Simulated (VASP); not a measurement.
# NiPbF6 (P1) in VASP: single point with PBE+U

Aim: the single point of NiPbF6 with PBE+U.

All numbers are computed with VASP 6.6.1; they aren't measurements. Logs are shortened: lines on timing, memory, paths and dates and some standing lists are left out, and cuts for length are marked.

### Step 1. The cell of the first run

The typed cell holds 8 atoms: a = 5.347 Å, b = 5.191 Å, c = 5.667 Å, α = 119.50°, β = 120.00°, γ = 58.34°.

### Step 2. Single point, PBE+U

The input, INCAR:

```
SYSTEM = NiPbF6
  PREC = Accurate
  ENCUT = 600
  EDIFF = 1E-6
  ISMEAR = 1
  SIGMA = 0.0226
  LREAL = .FALSE.
  LASPH = .TRUE.
  NELM = 200
  ALGO = Normal
  ISIF = 2
  LWAVE = .FALSE.
  LCHARG = .FALSE.
  LMAXMIX = 4
  LDAU = .TRUE.
  LDAUTYPE = 2
  LDAUL = -1 2 -1
  LDAUU = 0 2.32 0
  LDAUJ = 0 0 0
  LDAUPRINT = 1
  GGA = PE
  NBANDS = 43
  GGA_COMPAT = .FALSE.
```

The input, KPOINTS:

```
Automatic mesh
0
Gamma
  4 4 4
  0.5 0.5 0
```

The input, POSCAR:

```
NiPbF6
1.0
    2.6474610000      4.6453950000     -0.0807430000
   -2.4901700000      4.5545830000     -0.0688230000
   -0.0631070000     -3.1440030000      4.7140080000
Pb Ni F
1 1 6
Direct
    0.5072430000      0.5404600000      0.5067860000
    0.9613070000      0.9934210000      0.9789460000
    0.2573420000      0.6317600000      0.7829660000
    0.8706130000      0.2956320000      0.7725130000
    0.6426830000      0.8462280000      0.7629690000
    0.7497560000      0.3329300000      0.2263580000
    0.1245870000      0.7778150000      0.3012880000
    0.3837270000      0.0535470000      0.2034430000
```

Potentials or basis: VASP PAW PBE potentials, release 64 (Pb_d, Ni, F).

On the command line:

```console
$ cat potpaw_PBE.64/Pb_d/POTCAR potpaw_PBE.64/Ni/POTCAR potpaw_PBE.64/F/POTCAR > POTCAR
$ mpirun -np 1 vasp_std > vasp.out
```

OUTCAR:

```text
SYSTEM = NiPbF6
   PREC = Accurate
   ENCUT = 600
   EDIFF = 1E-6
   ISMEAR = 1
   LREAL = .FALSE.
   LASPH = .TRUE.
   NELM = 200
   ISIF = 2
   GGA = PE

 ion  position               nearest neighbor table
   1  0.507  0.540  0.507-   5 1.74   7 1.86   4 2.01   6 2.07   3 2.27   8 2.47   2 3.45
   2  0.961  0.993  0.979-   5 1.83   6 1.85   3 1.96   8 2.07   4 2.12   7 2.18   1 3.45
   3  0.257  0.632  0.783-   2 1.96   1 2.27
   4  0.871  0.296  0.773-   1 2.01   2 2.12
   5  0.643  0.846  0.763-   1 1.74   2 1.83
   6  0.750  0.333  0.226-   2 1.85   1 2.07
   7  0.125  0.778  0.301-   1 1.86   2 2.18
   8  0.384  0.054  0.203-   2 2.07   1 2.47

  LATTYP: Found a triclinic cell.
 ALAT       =     9.0533207396
 B/A-ratio  =     0.5734172441
 C/A-ratio  =     0.6090183404
 COS(alpha) =     0.0029297466
 COS(beta)  =     0.3430811912
 COS(gamma) =     0.8385943942

  Lattice vectors:

 A1 = (   5.0434470000,  -5.9651630000,  -4.5763620000)
 A2 = (   2.4901700000,  -4.5545830000,   0.0688230000)
 A3 = (  -2.5843540000,  -1.5013920000,  -4.6332650000)

Analysis of symmetry for initial positions (statically):
=====================================================================
 Subroutine PRICEL returns:
 Original cell was already a primitive cell.

 Routine SETGRP: Setting up the symmetry group for a
 triclinic supercell.

 Subroutine GETGRP returns: Found  1 space group operations
 (whereof  1 operations were pure point group operations)
 out of a pool of  2 trial point group operations.

The static configuration has the point symmetry C_1 .

Analysis of symmetry for dynamics (positions and initial velocities):
=====================================================================
 Subroutine PRICEL returns:
 Original cell was already a primitive cell.

 Routine SETGRP: Setting up the symmetry group for a
 triclinic supercell.

 Subroutine GETGRP returns: Found  1 space group operations
 (whereof  1 operations were pure point group operations)
 out of a pool of  2 trial point group operations.

The dynamic configuration has the point symmetry C_1 .

 Subroutine INISYM returns: Found  1 space group operations
 (whereof  1 operations are pure point group operations),
 and found     1 'primitive' translations

----------------------------------------------------------------------------------------

                                     Primitive cell

  volume of cell :     110.1647

  direct lattice vectors                    reciprocal lattice vectors
     2.647461000  4.645395000 -0.080743000     0.192929017  0.106595198  0.073676327
    -2.490170000  4.554583000 -0.068823000    -0.196474727  0.113240090  0.072895136
    -0.063107000 -3.144003000  4.714008000     0.000436081  0.003479065  0.214459905

  length of vectors
     5.347453963  5.191330228  5.666622343     0.232405557  0.238200204  0.214488566

  position of ions in fractional coordinates (direct lattice)
     0.507243000  0.540460000  0.506786000
     0.961307000  0.993421000  0.978946000
     0.257342000  0.631760000  0.782966000
     0.870613000  0.295632000  0.772513000
     0.642683000  0.846228000  0.762969000
     0.749756000  0.332930000  0.226358000
     0.124587000  0.777815000  0.301288000
     0.383727000  0.053547000  0.203443000

  ion indices of the primitive-cell ions
   primitive index   ion index
                 1           1
                 2           2
                 3           3
                 4           4
                 5           5
                 6           6
                 7           7
                 8           8

----------------------------------------------------------------------------------------
[... 67 lines left out ...]
   LASPH  =      T    aspherical Exc in radial PAW
   ENCUT  =  600.0 eV  44.10 Ry    6.64 a.u.  10.68 10.37 11.32*2*pi/ulx,y,z
   NELM   =    200;   NELMIN=  2; NELMDL= -5     # of ELM steps
   EDIFF  = 0.1E-05   stopping-criterion for ELM
   LREAL  =      F    real-space projection
   EDIFFG = 0.1E-04   stopping-criterion for IOM
   NSW    =      0    number of steps for IOM
   IBRION =     -1    ionic relax: 0-MD 1-quasi-New 2-CG
   NFREE  =      0    steps in history (QN), initial steepest desc. (CG)
   ISIF   =      2    stress and relaxation
   ISYM   =      2    0-nonsym 1-usesym 2-fastsym
   POTIM  = 0.5000    time-step for ionic-motion
   TEBEG  =    0.0;   TEEND  =   0.0 temperature during run
   PSTRESS=    0.0 pullay stress
   NELECT =      66.0000    total number of electrons
   NUPDOWN=      -1.0000    fix difference up-down
   EMIN   =  10.00;   EMAX   =-10.00  energy-range for DOS
   EFERMI =   0.00;   METHOD = LEGACY
   ISMEAR =     1;   SIGMA  =   0.02  broadening in eV -4-tet -1-fermi 0-gaus
   EFERMI_NEDOS =   21; number of points for ismear=-14 and -15
   IALGO  =     38    algorithm
   IMIX   =      4    mixing-type and parameters
     AMIX     =   0.40;   BMIX     =  1.00
     AMIX_MAG =   1.60;   BMIX_MAG =  1.00
  volume/ion in A,a.u.               =      13.77        92.93
  Fermi-wavevector in a.u.,A,eV,Ry     =   1.380094  2.608000 25.914469  1.904660
  Thomas-Fermi vector in A             =   2.505003
   LORBIT       =      0    0 simple, 1 ext, 2 COOP (PROOUT), +10 PAW based schemes
 LDA+U is selected, type is set to LDAUTYPE =  2
   angular momentum for each species LDAUL =    -1    2   -1
   U (eV)           for each species LDAUU =   0.0  2.3  0.0
   J (eV)           for each species LDAUJ =   0.0  0.0  0.0
   GGA     = PE    functional components
   LHFCALC =     F    Hartree Fock is set to
   AEXX    =    0.0000 exact exchange contribution
   IVDW    =     0    specifies the selected vdW correction
   LEPSILON=     F    determine dielectric tensor
   LRPA    =     F    only Hartree local field effects (RPA)
 non-spin polarized calculation
 Methfessel and Paxton  Order N= 1 SIGMA  =   0.02
  energy-cutoff  :      600.00
  volume of cell :      110.16
 maximum number of plane-waves:      3691
 NGX is ok and might be reduce to    48
   NGX = 21   NGY = 21   NGZ = 23

atom =   2  type =  2  l = 2

 onsite density matrix

spin component  1

  0.9299 -0.0722 -0.0019 -0.0030  0.0140
 -0.0722  0.7915  0.0088 -0.1521  0.1402
 -0.0019  0.0088  0.9747  0.0083 -0.0096
 -0.0030 -0.1521  0.0083  0.6824  0.2415
  0.0140  0.1402 -0.0096  0.2415  0.7705

spin component  2

  0.9299 -0.0722 -0.0019 -0.0030  0.0140
 -0.0722  0.7915  0.0088 -0.1521  0.1402
 -0.0019  0.0088  0.9747  0.0083 -0.0096
 -0.0030 -0.1521  0.0083  0.6824  0.2415
  0.0140  0.1402 -0.0096  0.2415  0.7705

 occupancies and eigenvectors

  o =  0.3741  v = -0.0770 -0.4535  0.0249 -0.6758  0.5754  0.0000  0.0000  0.0000  0.0000  0.0000      0.0000  0.0000  0.0000  0.0000  0.0000  0.0000  0.0000  0.0000  0.0000  0.0000
  o =  0.3741  v =  0.0000  0.0000  0.0000  0.0000  0.0000 -0.0770 -0.4535  0.0249 -0.6758  0.5754      0.0000  0.0000  0.0000  0.0000  0.0000  0.0000  0.0000  0.0000  0.0000  0.0000
  o =  0.8503  v =  0.5840  0.6952 -0.0008 -0.3769  0.1833  0.0000  0.0000  0.0000  0.0000  0.0000      0.0000  0.0000  0.0000  0.0000  0.0000  0.0000  0.0000  0.0000  0.0000  0.0000
  o =  0.8503  v =  0.0000  0.0000  0.0000  0.0000  0.0000  0.5840  0.6952 -0.0008 -0.3769  0.1833      0.0000  0.0000  0.0000  0.0000  0.0000  0.0000  0.0000  0.0000  0.0000  0.0000
  o =  0.9716  v = -0.3746  0.1871 -0.7427 -0.3983 -0.3383  0.0000  0.0000  0.0000  0.0000  0.0000      0.0000  0.0000  0.0000  0.0000  0.0000  0.0000  0.0000  0.0000  0.0000  0.0000
  o =  0.9716  v =  0.0000  0.0000  0.0000  0.0000  0.0000 -0.3746  0.1871 -0.7427 -0.3983 -0.3383      0.0000  0.0000  0.0000  0.0000  0.0000  0.0000  0.0000  0.0000  0.0000  0.0000
  o =  0.9727  v =  0.0000  0.0000  0.0000  0.0000  0.0000  0.4019 -0.3643  0.2366 -0.3922 -0.7042      0.0000  0.0000  0.0000  0.0000  0.0000  0.0000  0.0000  0.0000  0.0000  0.0000
  o =  0.9727  v =  0.4019 -0.3643  0.2366 -0.3922 -0.7042  0.0000  0.0000  0.0000  0.0000  0.0000      0.0000  0.0000  0.0000  0.0000  0.0000  0.0000  0.0000  0.0000  0.0000  0.0000
  o =  0.9803  v = -0.5926  0.3786  0.6259 -0.2979 -0.1579  0.0000  0.0000  0.0000  0.0000  0.0000      0.0000  0.0000  0.0000  0.0000  0.0000  0.0000  0.0000  0.0000  0.0000  0.0000
  o =  0.9803  v =  0.0000  0.0000  0.0000  0.0000  0.0000 -0.5926  0.3786  0.6259 -0.2979 -0.1579      0.0000  0.0000  0.0000  0.0000  0.0000  0.0000  0.0000  0.0000  0.0000  0.0000

 number of electron      66.0000006 magnetization

 Free energy of the ion-electron system (eV)
  ---------------------------------------------------
  ext. energy  EPLUGINS =         0.00000000
  ---------------------------------------------------
  free energy    TOTEN  =       -29.19153933 eV

  energy without entropy =      -29.19113318  energy(sigma->0) =      -29.19140395

 E-fermi :   1.6418     XC(G=0):  -9.3948

 val. band max:        1.6381785546   @ k =   0.3750   0.1250   0.2500
 cond. band min:       1.6448161279   @ k =  -0.1250   0.1250   0.0000
 fundamental gap:      0.0066375733
 Fermi energy:         1.6418049436

 k-point     1 :       0.1250    0.1250    0.0000
  band No.  band energies     occupation
      1     -24.6498      2.00000
      2     -22.7935      2.00000
      3     -21.9539      2.00000
      4     -21.3662      2.00000
      5     -20.6201      2.00000
      6     -19.7860      2.00000
[... 1093 lines left out ...]
     42      13.5922      0.00000
     43      14.1612      0.00000

 [... further k-points ...]

------------------------ aborting loop because EDIFF is reached ----------------------------------------

  FORCE on cell =-STRESS in cart. coord.  units (eV):
  Direction    XX          YY          ZZ          XY          YZ          ZX
  --------------------------------------------------------------------------------------
  -------------------------------------------------------------------------------------
  Total       10.4746855     11.4940544     15.5624597     -4.9678956      9.0329243      2.5651368
  in kB      152.3383498    167.1635176    226.3322787    -72.2504766    131.3701286     37.3060084
  external PRESSURE =     181.9447154 kB  Pullay stress =       0.0000000 kB

 VOLUME and BASIS-vectors are now :
 -----------------------------------------------------------------------------
  energy-cutoff  :      600.00
  volume of cell :      110.16
      direct lattice vectors                 reciprocal lattice vectors
     2.647461000  4.645395000 -0.080743000     0.192929017  0.106595198  0.073676327
    -2.490170000  4.554583000 -0.068823000    -0.196474727  0.113240090  0.072895136
    -0.063107000 -3.144003000  4.714008000     0.000436081  0.003479065  0.214459905

 POSITION                                       TOTAL-FORCE (eV/Angst)
 -----------------------------------------------------------------------------------
     -0.03491      3.22458      2.31084         5.824564    -10.321107     -5.793499
      0.00946      5.91246      4.46877         2.302769      2.564756      1.007765
     -0.94130      1.61121      3.62665        -0.836611     -0.649751     -0.362792
      1.51999      2.96204      3.55099         1.316824     -0.562124      0.507333
     -0.45392      4.44096      3.48651        -3.559922      8.392751      7.534360
      1.14161      4.28760      0.98360         0.378584      0.903689     -0.754738
     -1.62607      3.17413      1.35668        -4.153321     -0.277322     -2.777017
      0.86972      1.38682      0.92436        -1.272888     -0.050891      0.638589
 -----------------------------------------------------------------------------------
    total drift:                                0.000264      0.000343      0.000216

  FREE ENERGIE OF THE ION-ELECTRON SYSTEM (eV)
  ---------------------------------------------------
  free  energy   TOTEN  =       -29.1915393311 eV

  energy  without entropy=      -29.1911331814  energy(sigma->0) =      -29.19140395
```

Wall time 4.7 min (1 thread of Intel Xeon 8481C, shared host); peak memory 0.39 GiB.

Results:

```
Free energy            : -29.1915 eV
Pressure               : 18.2 GPa
Largest force          : 13.191 eV/Å
Band gap on the k mesh : zero (bands 33 and 34 overlap by 0.01 eV)
```

Forces on the atoms (eV/Å):
```
Pb    5.825 -10.321  -5.793
Ni    2.303   2.565   1.008
F    -0.837  -0.650  -0.363
F     1.317  -0.562   0.507
F    -3.560   8.393   7.534
F     0.379   0.904  -0.755
F    -4.153  -0.277  -2.777
F    -1.273  -0.051   0.639
```

Levels at points of the mesh, in eV from the Fermi level:
```tsv
k point	band 31	band 32	band 33	band 34	band 35	band 36
(0.12, 0.12, 0.00)	-1.32	-1.22	-0.02	0.44	0.84	6.78
```

Eigenvalues of the final occupation matrices:
```tsv
site	spin	trace	eigenvalues
site 2 d	1	4.15	0.37 0.85 0.97 0.97 0.98
site 2 d	2	4.15	0.37 0.85 0.97 0.97 0.98
```

Caveat: the k points lie up to 0.37 Å⁻¹ apart; spin-orbit coupling is left out, which moves the levels of the heavy elements; the run has no spin polarisation; U without spin polarisation on a metal has little footing; forces of over 1 eV/Å act on the atoms, so gaps and moduli don't describe the material at rest.
